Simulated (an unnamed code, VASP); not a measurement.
# TiSeS (1T-TiSSe, 1 layer): VASP beside the unnamed code, part 2 of 2

Wanted: the spread between two codes on one cell, functional and k mesh. Of the first pair: The structure shown is the start of the unnamed-code relaxation below; VASP solves that cell, so the two are compared at the walk's first step.

VASP 6.6.1 and the unnamed code.

So far: The structure; the unnamed code: relaxation, PBE.

### Step 3. VASP: single point, PBE, start cell, pair 1

Level of this step: PBE, no spin polarisation; plane waves and PAW (Se, Ti_sv, S) (VASP).

The same cell, functional, mesh and smearing now go to VASP, with its own data sets.

Lines of VASP's logs that name or quote its potential files are left out.

File INCAR:

```
SYSTEM = TiSeS
PREC = Accurate
ENCUT = 400
EDIFF = 1E-06
NELM = 120
ISMEAR = -1
SIGMA = 0.05
LREAL = .FALSE.
ALGO = Normal
GGA = PE
NBANDS = 18
LASPH = .TRUE.
LORBIT = 11
LWAVE = .FALSE.
LCHARG = .FALSE.
ISIF = 2
LDIPOL = .TRUE.
IDIPOL = 3
DIPOL = 0.5 0.5 0.502
LVHAR = .TRUE.
GGA_COMPAT = .FALSE.
NELMDL = -8
```

File POSCAR:

```
TiSeS
1.0
    3.4750000000      0.0000000000      0.0000000000
   -1.7375000000      3.0094380000      0.0000000000
    0.0000000000      0.0000000000     25.2548110000
Se Ti S
1 1 1
Direct
    0.6666666667      0.3333333333      0.4355605750
    0.0000000000      1.0000000000      0.5047171804
    0.3333333334      0.6666666666      0.5644394250
```

File KPOINTS:

```
Automatic mesh
0
Gamma
12 12 1
0 0 0
```

Potentials, in the order of the species: Se, Ti_sv and S (PBE family, release 64).

Launch:

```sh
mpirun -np 1 vasp_std
```

Numbers of over 12 decimals in the logs are rounded to 6 here.

Output:

```text
[banner, memory and clock lines left out]
running    1 mpi-ranks, on    1 nodes
 distrk:  each k-point on    1 cores,    1 groups
 distr:  one band on    1 cores,    1 groups

 POSCAR found type information on POSCAR SeTiS
 POSCAR found :  3 types and       3 ions
 LDA part: xc-table for (Slater+PW92), standard interpolation
 POSCAR, INCAR and KPOINTS ok, starting setup
 FFT: planning ... GRIDC
 FFT: planning ... GRID_SOFT
 FFT: planning ... GRID
 WAVECAR not read
 entering main loop
       N       E                     dE             d eps       ncg     rms          rms(c)
DAV:   1     0.150229865737E+03    0.15023E+03   -0.96569E+03   852   0.849E+02
DAV:   2    -0.176943938896E+01   -0.15200E+03   -0.14896E+03   964   0.233E+02
DAV:   3    -0.217431255981E+02   -0.19974E+02   -0.19870E+02  1152   0.777E+01
DAV:   4    -0.226375455257E+02   -0.89442E+00   -0.89232E+00   946   0.156E+01
DAV:   5    -0.227024717645E+02   -0.64926E-01   -0.64909E-01  1080   0.333E+00
DAV:   6    -0.227032919093E+02   -0.82014E-03   -0.82011E-03  1014   0.435E-01
DAV:   7    -0.227033097965E+02   -0.17887E-04   -0.17887E-04  1056   0.614E-02
DAV:   8    -0.227033100179E+02   -0.22142E-06   -0.22128E-06  1032   0.715E-03    0.126E+01
DAV:   9    -0.212565648555E+02    0.14467E+01   -0.45756E+01   794   0.457E+01    0.149E+01
DAV:  10    -0.195584481566E+02    0.16981E+01   -0.42054E+01   910   0.404E+01    0.642E+00
DAV:  11    -0.189127893698E+02    0.64566E+00   -0.45753E+00   752   0.155E+01    0.186E+00
DAV:  12    -0.189200292381E+02   -0.72399E-02   -0.16930E-01   860   0.283E+00    0.162E+00
DAV:  13    -0.188877364568E+02    0.32293E-01   -0.17176E-01   838   0.286E+00    0.459E-01
DAV:  14    -0.188899462059E+02   -0.22097E-02   -0.23048E-02   784   0.118E+00    0.498E-01
[...]
DAV:  21    -0.188858384771E+02   -0.60228E-04   -0.29254E-05   822   0.379E-02    0.134E-02
DAV:  22    -0.188859124041E+02   -0.73927E-04   -0.29527E-05   850   0.381E-02    0.505E-03
DAV:  23    -0.188859408321E+02   -0.28428E-04   -0.16496E-06   680   0.964E-03    0.193E-03
DAV:  24    -0.188859700219E+02   -0.29190E-04   -0.11569E-06   720   0.404E-03    0.118E-03
DAV:  25    -0.188859840970E+02   -0.14075E-04   -0.47271E-07   590   0.259E-03    0.447E-04
DAV:  26    -0.188859876884E+02   -0.35914E-05   -0.14540E-07   576   0.170E-03    0.498E-04
DAV:  27    -0.188859897755E+02   -0.20871E-05   -0.10337E-07   532   0.178E-03    0.182E-04
DAV:  28    -0.188859902181E+02   -0.44264E-06   -0.15650E-08   450   0.600E-04
   1 F= -.18885990E+02 E0= -.18881955E+02  d E =-.807023E-02
```

OUTCAR, selected parts (step 3):

```text
ion  position               nearest neighbor table
   1  0.667  0.333  0.436-   2 2.66   2 2.66   2 2.66
   2  0.000  0.000  0.505-   3 2.51   3 2.51   3 2.51   1 2.66   1 2.66   1 2.66
   3  0.333  0.667  0.564-   2 2.51   2 2.51   2 2.51

  LATTYP: Found a hexagonal cell.
 ALAT       =     3.4750000000
 C/A-ratio  =     7.2675715108

 Subroutine GETGRP returns: Found  6 space group operations
 (whereof  6 operations were pure point group operations)

The static configuration has the point symmetry C_3v.

 Found     19 irreducible k-points:

   k-points           NKPTS =     19   k-points in BZ     NKDIM =     19   number of bands    NBANDS=     18

   dimension x,y,z NGX =    24 NGY =   24 NGZ =  168
   dimension x,y,z NGXF=    48 NGYF=   48 NGZF=  336

   ENCUT  =  400.0 eV  29.40 Ry    5.42 a.u.   5.67  5.67 41.18*2*pi/ulx,y,z

   NELECT =      24.0000    total number of electrons

 k-points in reciprocal lattice and weights: Automatic mesh
   0.00000000  0.00000000  0.00000000       0.007
   0.08333333  0.00000000  0.00000000       0.042
   0.16666667 -0.00000000  0.00000000       0.042
   0.25000000  0.00000000  0.00000000       0.042
   0.33333333 -0.00000000  0.00000000       0.042
   0.41666667  0.00000000  0.00000000       0.042
   0.50000000  0.00000000  0.00000000       0.021
   0.08333333  0.08333333  0.00000000       0.042
   0.16666667  0.08333333  0.00000000       0.083
[...]
0.33333333  0.25000000  0.00000000       0.083
   0.33333333  0.33333333  0.00000000       0.014

 dipolmoment           0.000000      0.000000      0.019756 electrons x Angstroem

 average (electrostatic) potential at core
       1 -60.9837       2 -84.9602       3 -94.2550

 E-fermi :  -3.0761

 k-point     1 :       0.0000    0.0000    0.0000
  band No.  band energies     occupation
    ...
      6     -15.5682      2.00000
      7      -7.4618      2.00000
      8      -5.0581      2.00000
      9      -5.0581      2.00000
     10      -4.7748      2.00000
     11      -2.5639      0.00007
     12      -2.5639      0.00007
     13      -2.5132      0.00003
     14      -2.5132      0.00003
     15      -2.3466      0.00000
    ...

 k-point     2 :       0.0833    0.0000    0.0000
  band No.  band energies     occupation
    ...
      7      -7.3719      2.00000
      8      -5.4324      2.00000
      9      -5.0474      2.00000
     10      -4.5012      2.00000
     11      -3.3433      1.99049
     12      -3.0078      0.40673
     13      -2.4626      0.00001
     14      -2.1054      0.00000
     15      -2.0354      0.00000
     16      -0.2776      0.00000
    ...

 k-point     3 :       0.1667   -0.0000    0.0000
  band No.  band energies     occupation
    ...
      8      -5.9334      2.00000
      9      -5.0348      2.00000
     10      -4.5481      2.00000
     11      -4.2415      2.00000
     12      -3.4203      1.99796
     13      -2.5771      0.00009
     14      -1.8151      0.00000
     15      -1.8014      0.00000
     16      -0.6521      0.00000
     17      -0.1252      0.00000
    ...

  Total       -2.0190429     -2.0190425     -4.5752700      0.0000000      0.0000000      0.0000000
  in kB      -12.2481865    -12.2481843    -27.7551117      0.0000000      0.0000000      0.0000000
  external PRESSURE =     -17.4171608 kB  Pullay stress =       0.0000000 kB

  energy-cutoff  :      400.00
  volume of cell :      264.11
      direct lattice vectors                 reciprocal lattice vectors
     3.475000000  0.000000000  0.000000000     0.287769784  0.166143978  0.000000000
    -1.737500000  3.009438000  0.000000000     0.000000000  0.332287955  0.000000000
     0.000000000  0.000000000 25.254811000     0.000000000  0.000000000  0.039596416

 POSITION                                       TOTAL-FORCE (eV/Angst)
 -----------------------------------------------------------------------------------
      1.73750      1.00315     11.00000        -0.000000      0.000000      1.210826
      0.00000      0.00000     12.74654         0.000000     -0.000000      0.365578
      0.00000      2.00629     14.25481        -0.000000     -0.000000     -1.576403
 -----------------------------------------------------------------------------------
    total drift:                               -0.000000      0.000000     -0.000416

  FREE ENERGIE OF THE ION-ELECTRON SYSTEM (eV)
  ---------------------------------------------------
  free  energy   TOTEN  =       -18.8859902181 eV

  energy  without entropy=      -18.8779199898  energy(sigma->0) =      -18.88195510

 vacuum level on the upper side and lower side of the slab         2.643         2.301

 total charge
# of ion       s       p       d       tot
------------------------------------------
    1        1.480   2.288   0.028   3.796
    2        2.167   6.138   1.747  10.053
    3        1.357   2.324   0.000   3.681
--------------------------------------------------
tot          5.005  10.750   1.776  17.530

[... 3 further parts left out ...]
```

### Step 4. Side by side

Known differences besides the potentials themselves: the data sets hold 34 valence electrons in the unnamed code (on its default PAW (the set named soft_2) files) and 24 in VASP; the cutoff is 420 eV in the unnamed code and 400 eV in VASP. Total energies have different zeros and are not compared.

Forces (eV/Å; atoms numbered as in POSCAR):

| atom | unnamed code x, y, z | VASP x, y, z |
| --- | --- | --- |
| Se1 | 0.000, 0.000, 1.227 | 0.000, 0.000, 1.211 |
| Ti2 | 0.000, 0.000, 0.364 | 0.000, 0.000, 0.366 |
| S3 | 0.000, 0.000, -1.592 | 0.000, 0.000, -1.576 |

The forces differ by 7.5 meV/Å r.m.s., which is 1.1 % of the r.m.s. force of 0.674 eV/Å (both taken over all components). Where the cell holds vacuum, a pressure given here is an average over it and none of the material.

### Step 5. The unnamed code: relaxation, PBE

This run makes the geometry at which the two programs are then compared.

The structure compared here is the end of the unnamed-code relaxation.

This is the run of step 2 again, met here at its other cell.

### Step 6. VASP: single point, PBE, cell relaxed in part, pair 2

The same cell, functional, mesh and smearing now go to VASP, with its own data sets.

INCAR, as its differences from that of step 3:

```diff
@@ -2,3 +2,3 @@
 PREC = Accurate
-ENCUT = 400
+ENCUT = 500
 EDIFF = 1E-06
```

File POSCAR:

```
TiSeS
1.0
    3.4770546824      0.0000000000      0.0000000000
   -1.7385273412      3.0112176853      0.0000000000
    0.0000000000      0.0000000000     25.2548114502
Se Ti S
1 1 1
Direct
    0.6666666667      0.3333333333      0.4410458631
    0.0000000000      1.0000000000      0.5053728856
    0.3333333334      0.6666666666      0.5582984246
```

KPOINTS is that of step 3.

Launch:

```sh
mpirun -np 1 vasp_std
```

Output:

```text
[... set-up lines as in an earlier step ...]
 entering main loop
       N       E                     dE             d eps       ncg     rms          rms(c)
DAV:   1     0.168559909543E+03    0.16856E+03   -0.10649E+04   836   0.994E+02
DAV:   2     0.236125841541E+01   -0.16620E+03   -0.16357E+03   904   0.242E+02
DAV:   3    -0.214283155943E+02   -0.23790E+02   -0.23664E+02  1168   0.839E+01
DAV:   4    -0.225244000891E+02   -0.10961E+01   -0.10944E+01   934   0.176E+01
[...]
DAV:  27    -0.191036167415E+02   -0.43181E-05   -0.14527E-07   580   0.141E-03    0.660E-04
DAV:  28    -0.191036192244E+02   -0.24829E-05   -0.15052E-07   590   0.153E-03    0.363E-04
DAV:  29    -0.191036194634E+02   -0.23906E-06   -0.71052E-09   454   0.551E-04
   1 F= -.19103619E+02 E0= -.19101165E+02  d E =-.490890E-02
```

Parts of OUTCAR (step 6):

```text
  Total        0.0053441      0.0053441      0.0222447      0.0000000      0.0000000      0.0000000
  in kB        0.0323806      0.0323806      0.1347844      0.0000000      0.0000000      0.0000000
  external PRESSURE =       0.0665152 kB  Pullay stress =       0.0000000 kB

 POSITION                                       TOTAL-FORCE (eV/Angst)
 -----------------------------------------------------------------------------------
      1.73853      1.00374     11.13853         0.000000      0.000000     -0.016310
      0.00000      0.00000     12.76310        -0.000000     -0.000000      0.005008
      0.00000      2.00748     14.09972         0.000000      0.000000      0.011302
 -----------------------------------------------------------------------------------
    total drift:                               -0.000000      0.000000     -0.000046

  FREE ENERGIE OF THE ION-ELECTRON SYSTEM (eV)
  ---------------------------------------------------
  free  energy   TOTEN  =       -19.1036194634 eV

  energy  without entropy=      -19.0987105661  energy(sigma->0) =      -19.10116501

[... 1 part as in an earlier step ...]

[... 2 further parts left out ...]
[key lines of the parts left out:]
E-fermi :  -3.0096
```

### Step 7. Side by side

What differs besides the data sets and the points named for the pairs above, as far as they apply: the data sets hold 34 valence electrons in the unnamed code (on its default PAW (the set named soft_2) files) and 24 in VASP; the cutoff is 420 eV in the unnamed code and 500 eV in VASP; the unnamed code's pressure holds a Pulay correction, VASP's none. Total energies have different zeros and are not compared.

Compared:

| quantity | unnamed code | VASP | difference |
| --- | --- | --- | --- |
| pressure (GPa) | 0.00 | 0.01 | 0.00 |
| work function, lower of the two faces (eV) | 5.44 | 5.44 | 0.00 |
| work function, higher of the two faces (eV) | 5.49 | 5.49 | +0.01 |

The largest component of a force difference here is 15 meV/Å. Where the cell holds vacuum, a pressure given here is an average over it and none of the material.

### Step 8. Summary of results

| Item | Value |
| --- | --- |
| r.m.s. force difference (single point, PBE, start cell, pair 1) | 1.1 % of the r.m.s. force |
| difference in work function, higher of the two faces (single point, PBE, cell relaxed in part, pair 2) | 0.0067 eV |
| r.m.s. force difference (single point, PBE, cell relaxed in part, pair 2) | 6.3 meV/Å |

In words: The r.m.s. force difference is 6.3 meV/Å (single point, PBE, cell relaxed in part, pair 2), within the 12 meV/Å picked in this series as the mark of a large difference. The data sets hold unlike numbers of valence electrons (34 in the unnamed code and 24 in VASP), so part of the differences may come from the potentials. How closely two codes agree says nothing of how well the functional describes the real material.

[Lines on the potential files, build, host, timing and source positions are cut from VASP's logs without a mark.]

[Logs are printed without paths, hosts, clocks, repeated set-up lines and the standing remarks that a program may print on its own settings, such as how far it seeks lower states.]

[Hosts, paths, dates, database ids (printed as entryN), source tags and the programs' standing remarks are cut or masked in the printed files.]

[VASP runs that did not converge can be left out without a line of their own.]
